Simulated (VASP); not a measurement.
Level of theory: HSE06 screened hybrid, VASP's PBE PAW potentials (set 64) (plane waves; VASP).

VASP ran on this input.

### KPOINTS
```
Automatic mesh
0
Gamma
1 1 1
0 0 0
```

**INCAR**
```
AEXX  =  0.25
ALGO  =  Normal
EDIFF  =  1E-5
ENCUT  =  400
GGA  =  PE
HFSCREEN  =  0.2
ISIF  =  0
ISMEAR  =  0
ISPIN  =  2
ISYM  =  0
LASPH  =  .TRUE.
LCHARG  =  .FALSE.
LHFCALC  =  .TRUE.
LMAXMIX  =  4
LORBIT  =  10
LREAL  =  Auto
LWAVE  =  .FALSE.
MAGMOM  =  65*0.0154
NELM  =  50
NELMIN  =  4
NUPDOWN  =  1
PREC  =  Normal
PRECFOCK  =  Fast
SIGMA  =  0.05
SYSTEM  =  Al32As32H
```

POSCAR:
```
Al32As32H
1.0
 11.4648462108   0.0000000000   0.0000000000
  0.0000000000  11.4648462108   0.0000000000
  0.0000000000   0.0000000000  11.4648462108
Al As H
32 32 1
direct
  0.5005269036   0.0013118124   0.0013082417
  0.7487716124   0.2488262163   0.0010514520
  0.7484402463   0.0009904484   0.2483742244
  0.9992115225   0.9993842673   0.9994361808
  0.2490970982   0.2491090950   0.9983348595
  0.5009160951   0.5010747662   0.9981693632
  0.7508590969   0.7508076894   0.9990643953
  0.2487165242   0.9977453617   0.2487716614
  0.4914582382   0.2580421836   0.2587720108
  0.7507621402   0.5002135697   0.2493031180
  0.5009452508   0.9968989799   0.5011571507
  0.7521545454   0.2487187041   0.5010203871
  0.7504123861   0.9994857379   0.7502206345
  0.0013068977   0.5006940646   0.0011903672
  0.2491257526   0.7489814751   0.0011161102
  0.9978211547   0.2487261129   0.2487376735
  0.2572382468   0.4906251241   0.2580599976
  0.5007413296   0.7512246647   0.2493582046
  0.0031237358   0.0031225870   0.5011725585
  0.2688908476   0.2688240679   0.4803803049
  0.4882646805   0.4892713047   0.4901846265
  0.7483935340   0.7486687423   0.5009769398
  0.2485601441   0.0028529819   0.7470042733
  0.5011937939   0.2484388651   0.7533262483
  0.7482660539   0.5011308292   0.7484605025
  0.0008846988   0.7484082335   0.2483659111
  0.9971957643   0.5012191976   0.5013328201
  0.2491728721   0.7517377711   0.5009501949
  0.0028920983   0.2485093201   0.7470406525
  0.2490467155   0.5006612959   0.7524298263
  0.5013252013   0.7477770866   0.7481016426
  0.9992957704   0.7506430647   0.7501888743
  0.6204703936   0.1285491060   0.1290961741
  0.8747246966   0.3748317607   0.1241114769
  0.8747171900   0.1232345472   0.3748551778
  0.1242948262   0.1243669793   0.1250694941
  0.3747288863   0.3749320762   0.1201699732
  0.6253872306   0.6254245797   0.1245507546
  0.8747043324   0.8746882609   0.1254435923
  0.3766490313   0.1165638340   0.3739650788
  0.6295813726   0.3743779128   0.3757717025
  0.8743593405   0.6259237086   0.3751717420
  0.6246920519   0.1246305933   0.6252178354
  0.8749101711   0.3746103334   0.6265358275
  0.8752851917   0.1252686759   0.8745786408
  0.1285949714   0.6205497361   0.1287760285
  0.3746984319   0.8746063287   0.1243383559
  0.1161022019   0.3759143717   0.3744959075
  0.3740398525   0.6298940406   0.3747994592
  0.6263211031   0.8744730950   0.3749528108
  0.1327352194   0.1328488636   0.6175376842
  0.3756685446   0.3749946530   0.6337671540
  0.6197860894   0.6194663499   0.6198768782
  0.8751136387   0.8751854009   0.6244170437
  0.3743673865   0.1234066146   0.8755195255
  0.6260807953   0.3749678221   0.8756461238
  0.8751320021   0.6244422834   0.8752453224
  0.1234749239   0.8743496844   0.3751813467
  0.1244459962   0.6249235476   0.6253369022
  0.3745292198   0.8742212989   0.6265883551
  0.1233814812   0.3745423173   0.8752796566
  0.3747843110   0.6259113484   0.8753981393
  0.6244544642   0.8746927512   0.8750263845
  0.1252526531   0.8750987638   0.8747767231
  0.3707480470   0.3703267397   0.3812393205
```

POTCAR, in this order: Al As H (PBE.64 set). Program: vasp_gam. Read from the step before: WAVECAR.

The resulting files:

OSZICAR:
```
       N       E                     dE             d eps       ncg     rms          rms(c)
DAV:   1    -0.350265679396E+03   -0.35027E+03   -0.22165E+01   752   0.990E+00    0.439E+01
DAV:   2    -0.350452559336E+03   -0.18688E+00   -0.73096E-01   792   0.187E+00    0.338E+01
DAV:   3    -0.350423064278E+03    0.29495E-01   -0.21625E-02   708   0.309E-01    0.208E+01
DAV:   4    -0.350411223706E+03    0.11841E-01   -0.59309E-03   728   0.145E-01    0.124E+01
DAV:   5    -0.350407292445E+03    0.39313E-02   -0.16398E-03   744   0.740E-02    0.734E+00
DAV:   6    -0.350405941104E+03    0.13513E-02   -0.39969E-04   708   0.382E-02    0.430E+00
DAV:   7    -0.350405489752E+03    0.45135E-03   -0.13974E-04   748   0.233E-02    0.247E+00
DAV:   8    -0.350405352792E+03    0.13696E-03   -0.48020E-05   580   0.140E-02    0.142E+00
DAV:   9    -0.350405317226E+03    0.35566E-04   -0.16741E-05   396   0.937E-03    0.828E-01
DAV:  10    -0.350405313324E+03    0.39024E-05   -0.88624E-06   396   0.713E-03
   1 F= -.35040531E+03 E0= -.35040529E+03  d E =-.545334E-04  mag=     1.0000
```

**OUTCAR**
```
------------------------ aborting loop because EDIFF is reached ----------------------------------------
  volume of cell :     1506.97
      direct lattice vectors                 reciprocal lattice vectors
    11.464846211  0.000000000  0.000000000     0.087223150  0.000000000  0.000000000
     0.000000000 11.464846211  0.000000000     0.000000000  0.087223150  0.000000000
     0.000000000  0.000000000 11.464846211     0.000000000  0.000000000  0.087223150
  FREE ENERGIE OF THE ION-ELECTRON SYSTEM (eV)
  ---------------------------------------------------
  free  energy   TOTEN  =      -350.4053133239 eV

  energy  without entropy=     -350.4052587905  energy(sigma->0) =     -350.40528606

  exchange ACFDT corr.  =         0.00000000  see jH, gK, PRB 81, 115126

 total charge

# of ion       s       p       d       tot
------------------------------------------
    1        0.448   0.371   0.000   0.819
    2        0.448   0.371   0.000   0.819
    3        0.448   0.372   0.000   0.820
    4        0.449   0.372   0.000   0.821
    5        0.448   0.374   0.000   0.822
    6        0.449   0.374   0.000   0.822
    7        0.449   0.373   0.000   0.822
    8        0.449   0.375   0.000   0.824
    9        0.444   0.360   0.000   0.804
   10        0.449   0.373   0.000   0.821
   11        0.449   0.375   0.000   0.824
   12        0.448   0.373   0.000   0.822
   13        0.449   0.372   0.000   0.821
   14        0.448   0.372   0.000   0.821
   15        0.448   0.371   0.000   0.820
   16        0.449   0.376   0.000   0.825
   17        0.444   0.360   0.000   0.804
   18        0.449   0.373   0.000   0.822
   19        0.448   0.369   0.000   0.817
   20        0.434   0.362   0.000   0.796
   21        0.442   0.360   0.000   0.802
   22        0.449   0.371   0.000   0.820
   23        0.448   0.369   0.000   0.818
   24        0.449   0.375   0.000   0.824
   25        0.448   0.370   0.000   0.818
   26        0.448   0.371   0.000   0.819
   27        0.449   0.376   0.000   0.825
   28        0.448   0.375   0.000   0.823
   29        0.448   0.370   0.000   0.819
   30        0.449   0.375   0.000   0.824
   31        0.448   0.371   0.000   0.819
   32        0.449   0.372   0.000   0.821
   33        1.204   1.688   0.022   2.915
   34        1.202   1.710   0.023   2.936
   35        1.201   1.711   0.023   2.936
   36        1.199   1.711   0.023   2.933
   37        1.202   1.714   0.024   2.940
   38        1.200   1.709   0.023   2.931
   39        1.200   1.709   0.023   2.933
   40        1.205   1.717   0.025   2.947
   41        1.202   1.715   0.024   2.942
   42        1.202   1.710   0.023   2.935
   43        1.199   1.709   0.023   2.931
   44        1.201   1.713   0.023   2.937
   45        1.201   1.701   0.023   2.925
   46        1.204   1.689   0.022   2.915
   47        1.202   1.712   0.023   2.937
   48        1.204   1.718   0.025   2.948
   49        1.202   1.715   0.024   2.941
   50        1.202   1.712   0.024   2.937
   51        1.214   1.655   0.022   2.890
   52        1.205   1.717   0.025   2.947
   53        1.206   1.682   0.022   2.910
   54        1.201   1.699   0.023   2.924
   55        1.201   1.714   0.024   2.939
   56        1.202   1.712   0.024   2.938
   57        1.200   1.706   0.023   2.929
   58        1.201   1.710   0.023   2.935
   59        1.199   1.709   0.023   2.931
   60        1.201   1.713   0.023   2.937
   61        1.201   1.713   0.023   2.937
   62        1.202   1.712   0.023   2.937
   63        1.200   1.704   0.023   2.927
   64        1.201   1.700   0.023   2.924
   65        0.515   0.006   0.000   0.521
--------------------------------------------------
tot         53.303  66.488   0.747 120.539

 magnetization (x)

# of ion       s       p       d       tot
------------------------------------------
    1       -0.001   0.000   0.000  -0.000
    2       -0.001   0.001   0.000   0.000
    3       -0.001   0.000   0.000  -0.000
    4       -0.001   0.000   0.000  -0.001
    5       -0.001  -0.000   0.000  -0.001
    6       -0.001   0.000   0.000  -0.000
    7       -0.001   0.000   0.000  -0.001
    8       -0.001   0.000   0.000  -0.001
    9       -0.001   0.002   0.000   0.001
   10       -0.001   0.001   0.000  -0.000
   11       -0.001   0.000   0.000  -0.001
   12       -0.001  -0.000   0.000  -0.001
   13       -0.001   0.000   0.000  -0.001
   14       -0.001   0.000   0.000  -0.000
   15       -0.001   0.001   0.000   0.000
   16       -0.001   0.000   0.000  -0.001
   17       -0.001   0.002   0.000   0.001
   18       -0.001   0.000   0.000  -0.000
   19       -0.001   0.001   0.000  -0.000
   20       -0.001  -0.001   0.000  -0.001
...
```
(Selected blocks of OUTCAR.)

This is a single-point run: the SCF loop converged, and the ions were held fixed, not relaxed at this level. The total moment was fixed at 1 μB. The unpaired spin is spread over the As atoms, with almost none on H, so this is not a neutral H atom carrying its own spin. The supercell is sampled at Γ alone, which is coarse: total energies, pressure and levels can be off, energies of defects by several tenths of an eV.

The cell is a supercell with a defect, built from AlAs (zinc blende): H_i. The cell's shape comes from a PBE relaxation.
